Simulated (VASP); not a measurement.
# Al2HgS4 in VASP: notebook

One slab, Al2HgS4, is run at these levels: PBE; tasks: single point.

Program: VASP 6.6.1. These are calculated values, not measurements. Logs are shortened: lines on timing, memory, paths and dates and some standing lists are left out, and cuts for length are marked.

**1. The structure**

The cell holds a slab with vacuum, 14 atoms: a = 5.433 Å, b = 5.515 Å, c = 17.618 Å, α = 90.00°, β = 90.00°, γ = 89.68°.

The cell was built by a generator and needn't be a form met in nature.

**2. Single point, PBE**

The input, INCAR:

```
SYSTEM = Al2HgS4
PREC     = Accurate       ! precision mode
ENCUT    = 520            ! plane-wave cutoff, eV
EDIFF    = 1E-7           ! SCF threshold, eV
ISMEAR   = 1              ! smearing method
SIGMA    = 0.15           ! smearing width, eV
LREAL    = .False.        ! projectors in reciprocal space
LASPH    = .True.         ! aspherical terms in the spheres
NELM     = 80             ! most SCF steps
ALGO     = Fast           ! electronic algorithm
ISIF     = 2              ! what is computed and relaxed
LWAVE    = .False.        ! write WAVECAR
LCHARG   = .False.        ! write CHGCAR
GGA      = PE             ! functional
NBANDS   = 55             ! bands
```

The input, KPOINTS:

```
regular mesh
0
Gamma
  3 3 1
  0 0 0
```

The input, POSCAR:

```
Al2HgS4
1.0
    5.4333380000      0.0000000000      0.0000000000
    0.0307630000      5.5145920000      0.0000000000
    0.0000000000      0.0000000000     17.6178030000
Al Hg S
4 2 8
Direct
    0.5928917340      0.5960995845      0.0398612699
    0.1191774106      0.0758003493      0.3359053907
    0.0866625655      0.5686698127      0.1752225292
    0.5839365589      0.0943765196      0.4764948842
    0.0874930044      0.0516183246      0.0366742096
    0.5992408036      0.5819708874      0.3216389126
    0.8494334971      0.8464617147      0.2540077216
    0.3406038624      0.3657670413      0.5354596711
    0.8266419444      0.3011706034      0.1087388706
    0.2755116026      0.8434268573      0.4044484434
    0.2997136516      0.2810333022      0.2476642519
    0.8024682862      0.7915862134      0.5337455527
    0.3134188254      0.8086202932      0.1175600613
    0.8404947868      0.3231718684      0.4006156727
```

Potentials or basis: VASP PAW PBE potentials, release 64 (Al, Hg, S).

Command:

```bash
$ cat potpaw_PBE.64/Al/POTCAR potpaw_PBE.64/Hg/POTCAR potpaw_PBE.64/S/POTCAR > POTCAR
$ mpirun -np 1 vasp_std > vasp.out
```

OUTCAR:

```text
SYSTEM = Al2HgS4
   PREC = Accurate
   ENCUT = 520
   EDIFF = 1E-7
   ISMEAR = 1
   LREAL = .False.
   LASPH = .True.
   NELM = 80
   ISIF = 2
   GGA = PE

 ion  position               nearest neighbor table
   1  0.593  0.596  0.040-  13 2.35   9 2.39
   2  0.119  0.076  0.336-  10 1.95  11 2.16  14 2.33   7 2.42
   3  0.087  0.569  0.175-  13 2.08  11 2.34   9 2.36   7 2.43   5 3.61
   4  0.584  0.094  0.476-   8 2.25  12 2.28  14 2.31  10 2.52
   5  0.087  0.052  0.037-  13 2.31   9 2.34   3 3.61
   6  0.599  0.582  0.322-   7 2.33  14 2.38  11 2.67  10 2.70
   7  0.849  0.846  0.254-   6 2.33   2 2.42   3 2.43
   8  0.341  0.366  0.535-   4 2.25
   9  0.827  0.301  0.109-   5 2.34   3 2.36   1 2.39
  10  0.276  0.843  0.404-   2 1.95   4 2.52   6 2.70
  11  0.300  0.281  0.248-   2 2.16   3 2.34   6 2.67
  12  0.802  0.792  0.534-   4 2.28
  13  0.313  0.809  0.118-   3 2.08   5 2.31   1 2.35
  14  0.840  0.323  0.401-   4 2.31   2 2.33   6 2.38

  LATTYP: Found a simple monoclinic cell.
 ALAT       =     5.4333380000
 B/A-ratio  =     3.2425376444
 C/A-ratio  =     1.0149705033
 COS(beta)  =    -0.0055783857

  Lattice vectors:

 A1 = (   5.4333380000,   0.0000000000,   0.0000000000)
 A2 = (   0.0000000000,   0.0000000000,  17.6178030000)
 A3 = (  -0.0307630000,  -5.5145920000,   0.0000000000)

Analysis of symmetry for initial positions (statically):
=====================================================================
 Subroutine PRICEL returns:
 Original cell was already a primitive cell.

 Routine SETGRP: Setting up the symmetry group for a
 simple monoclinic supercell.

 Subroutine GETGRP returns: Found  1 space group operations
 (whereof  1 operations were pure point group operations)
 out of a pool of  4 trial point group operations.

The static configuration has the point symmetry C_1 .

Analysis of symmetry for dynamics (positions and initial velocities):
=====================================================================
 Subroutine PRICEL returns:
 Original cell was already a primitive cell.

 Routine SETGRP: Setting up the symmetry group for a
 simple monoclinic supercell.

 Subroutine GETGRP returns: Found  1 space group operations
 (whereof  1 operations were pure point group operations)
 out of a pool of  4 trial point group operations.

[... 117 lines left out ...]
   EMIN   =  10.00;   EMAX   =-10.00  energy-range for DOS
   EFERMI =   0.00;   METHOD = LEGACY
   ISMEAR =     1;   SIGMA  =   0.15  broadening in eV -4-tet -1-fermi 0-gaus
   EFERMI_NEDOS =   21; number of points for ismear=-14 and -15
   IALGO  =     68    algorithm
   IMIX   =      4    mixing-type and parameters
     AMIX     =   0.40;   BMIX     =  1.00
     AMIX_MAG =   1.60;   BMIX_MAG =  1.00
  volume/ion in A,a.u.               =      37.71       254.45
  Fermi-wavevector in a.u.,A,eV,Ry     =   0.887137  1.676446 10.707947  0.787012
  Thomas-Fermi vector in A             =   2.008395
   LORBIT       =      0    0 simple, 1 ext, 2 COOP (PROOUT), +10 PAW based schemes
   GGA     = PE    functional components
   LHFCALC =     F    Hartree Fock is set to
   AEXX    =    0.0000 exact exchange contribution
   IVDW    =     0    specifies the selected vdW correction
   LEPSILON=     F    determine dielectric tensor
   LRPA    =     F    only Hartree local field effects (RPA)
 non-spin polarized calculation
 RMM-DIIS sequential band-by-band and
 Methfessel and Paxton  Order N= 1 SIGMA  =   0.15
  energy-cutoff  :      520.00
  volume of cell :      527.88
 maximum number of plane-waves:     14223
   NGX = 21   NGY = 21   NGZ = 65

 number of electron      83.9999994 magnetization

 Free energy of the ion-electron system (eV)
  ---------------------------------------------------
  ext. energy  EPLUGINS =         0.00000000
  ---------------------------------------------------
  free energy    TOTEN  =       -49.69129544 eV

  energy without entropy =      -49.65853715  energy(sigma->0) =      -49.68037601

 E-fermi :  -0.2242     XC(G=0):  -6.2651

 val. band max:       -0.2341497774   @ k =   0.3333   0.3333   0.0000
 cond. band min:      -0.1729406664   @ k =   0.3333   0.0000   0.0000
 fundamental gap:      0.0612091110
 Fermi energy:        -0.2242227297

 k-point     1 :       0.0000    0.0000    0.0000
  band No.  band energies     occupation
      1     -14.6621      2.00000
      2     -13.7076      2.00000
      3     -13.4606      2.00000
      4     -12.6913      2.00000
      5     -12.4370      2.00000
      6     -12.2784      2.00000
[... 274 lines left out ...]
     53       4.6201      0.00000
     54       4.9647      0.00000
 [bands above 54 left out]

------------------------ aborting loop because EDIFF is reached ----------------------------------------

  FORCE on cell =-STRESS in cart. coord.  units (eV):
  Direction    XX          YY          ZZ          XY          YZ          ZX
  --------------------------------------------------------------------------------------
  -------------------------------------------------------------------------------------
  Total        6.3630124      6.4701376     10.6713955     -4.9793314    -11.0084703      0.3800546
  in kB       19.3126334     19.6377732     32.3891791    -15.1129676    -33.4122483      1.1535190
  external PRESSURE =      23.7798619 kB  Pullay stress =       0.0000000 kB

 VOLUME and BASIS-vectors are now :
 -----------------------------------------------------------------------------
  energy-cutoff  :      520.00
  volume of cell :      527.88
      direct lattice vectors                 reciprocal lattice vectors
     5.433338000  0.000000000  0.000000000     0.184048922 -0.001026712  0.000000000
     0.030763000  5.514592000  0.000000000     0.000000000  0.181337078  0.000000000
     0.000000000  0.000000000 17.617803000     0.000000000  0.000000000  0.056760766

 POSITION                                       TOTAL-FORCE (eV/Angst)
 -----------------------------------------------------------------------------------
      3.23972      3.28725      0.70227         0.568015      0.114335     -0.542243
      0.64986      0.41801      5.91791        -3.609057      2.598351     -2.407808
      0.48836      3.13598      3.08704        -2.053136     -1.608529      2.739825
      3.17563      0.52045      8.39479        -0.299418     -0.475972      0.110791
      0.47697      0.28465      0.64612        -0.691743      0.113769     -2.162160
      3.27378      3.20933      5.66657        -1.483217     -0.286913      0.259082
      4.64130      4.66789      4.47506         1.356719      0.459598     -1.774298
      1.86187      2.01706      9.43362         0.713677      0.119747     -0.126344
      4.50069      1.66083      1.91574        -1.282729      1.930579      0.886986
      1.52289      4.65115      7.12549         2.971607     -2.786180      3.426901
      1.63709      1.54978      4.36330         0.680358      1.366685     -1.288319
      4.38443      4.36527      9.40342        -0.791762      0.044063     -0.242839
      1.72779      4.45921      2.07115         3.142761     -0.372353      0.166520
      4.57663      1.78216      7.05797         0.777926     -1.217178      0.953906
 -----------------------------------------------------------------------------------
    total drift:                                0.000508      0.000065      0.000422

  FREE ENERGIE OF THE ION-ELECTRON SYSTEM (eV)
  ---------------------------------------------------
  free  energy   TOTEN  =       -49.6912954396 eV

  energy  without entropy=      -49.6585371463  energy(sigma->0) =      -49.68037601
```

stdout:

```text
POSCAR found type information on POSCAR AlHgS
 POSCAR found :  3 types and      14 ions
 scaLAPACK will be used
 LDA part: xc-table for (Slater+PW92), standard interpolation
 POSCAR, INCAR and KPOINTS ok, starting setup
 FFT: planning ... GRIDC
 FFT: planning ... GRID_SOFT
 FFT: planning ... GRID
 WAVECAR not read
 entering main loop
```

Wall time 4.3 min (1 thread of Intel Xeon 6975P-C (Granite Rapids), shared host); peak memory 0.58 GiB.

Results:

* Free energy: -49.6913 eV
* Largest force: 5.323 eV/Å
* Band gap on the k mesh: none (metal or under the smearing width)

Forces on the atoms (eV/Å):
```
Al   0.568  0.114 -0.542
Al  -3.609  2.598 -2.408
Al  -2.053 -1.609  2.740
Al  -0.299 -0.476  0.111
Hg  -0.692  0.114 -2.162
Hg  -1.483 -0.287  0.259
S    1.357  0.460 -1.774
S    0.714  0.120 -0.126
S   -1.283  1.931  0.887
S    2.972 -2.786  3.427
S    0.680  1.367 -1.288
S   -0.792  0.044 -0.243
S    3.143 -0.372  0.167
S    0.778 -1.217  0.954
```

Levels at points of the mesh, in eV from the Fermi level:
```tsv
k point	band 40	band 41	band 42	band 43	band 44	band 45
(0.00, 0.00, 0.00)	-0.77	-0.30	-0.06	0.22	0.31	0.59
```

Caveat: the k mesh is coarse (spacing up to 0.39 Å⁻¹), so the values aren't converged. Spin-orbit coupling is left out, which matters for the levels of Hg.

**3. Single point, PBE**

The input, INCAR:

```
PREC = Accurate ; ENCUT = 520
EDIFF = 1E-6 ; ISMEAR = 1
SIGMA = 0.15 ; LREAL = F
LASPH = T ; NELM = 80
ALGO = Fast ; ISIF = 2
LWAVE = F ; LCHARG = F
GGA = PE ; NBANDS = 55
```

The input, KPOINTS:

```
regular mesh
0
Gamma
  3 3 1
```

The input, POSCAR:

```
Al2HgS4
1.0
    5.4333380000      0.0000000000      0.0000000000
    0.0307630000      5.5145920000      0.0000000000
    0.0000000000      0.0000000000     17.6178030000
Al Hg S
4 2 8
Direct
    0.6019308728      0.5952968053      0.0418644141
    0.1212090270      0.0849197910      0.3370397546
    0.0751833920      0.5587952835      0.1719243881
    0.5843685954      0.1043105274      0.4804011601
    0.0836173545      0.0468631224      0.0343862399
    0.6018978311      0.5872847892      0.3229021235
    0.8622875627      0.8359138808      0.2528861289
    0.3368644808      0.3716287624      0.5371484174
    0.8219359296      0.3039131453      0.1065466562
    0.2730437924      0.8317064980      0.4084123315
    0.2904105942      0.2833625770      0.2488865382
    0.8023416557      0.7877512969      0.5373813069
    0.3244181694      0.8103056400      0.1166282198
    0.8445888764      0.3261113424      0.3976098495
```

Potentials or basis: VASP PAW PBE potentials, release 64 (Al, Hg, S).

Command:

```bash
$ cat potpaw_PBE.64/Al/POTCAR potpaw_PBE.64/Hg/POTCAR potpaw_PBE.64/S/POTCAR > POTCAR
$ mpirun -np 1 vasp_std > vasp.out
```

Wall time 4.2 min (1 thread of Intel Xeon 6975P-C (Granite Rapids), shared host); peak memory 0.56 GiB.

The run converged. Its results:

- Free energy: -50.0864 eV
- Largest force: 2.889 eV/Å
- Band gap on the k mesh: none (metal or under the smearing width)

Forces in eV/Å, atoms in the order of the input:
```
Al   0.459  0.571 -0.672
Al  -2.545  0.463 -0.780
Al  -0.812 -0.463  2.459
Al   0.037 -0.819 -0.078
Hg  -0.714 -0.344 -1.991
Hg  -1.816  0.058  0.113
S    1.126  0.633 -1.751
S    0.790  0.159 -0.100
S   -1.178  1.356  0.889
S    1.974 -1.000  1.857
S    1.115  1.534 -1.812
S   -0.954  0.332 -0.429
S    2.102 -0.966  0.613
S    0.416 -1.515  1.684
```

Levels at points of the mesh, in eV from the Fermi level:
| k point | band 38 | band 39 | band 40 | band 41 | band 42 | band 43 | band 44 | band 45 | band 46 | band 47 |
| --- | --- | --- | --- | --- | --- | --- | --- | --- | --- | --- |
| (0.00, 0.00, 0.00) | -1.07 | -0.78 | -0.71 | -0.29 | -0.06 | 0.23 | 0.31 | 0.49 | 1.97 | 2.41 |

Caveat: the k mesh is coarse (spacing up to 0.39 Å⁻¹), so the values aren't converged.
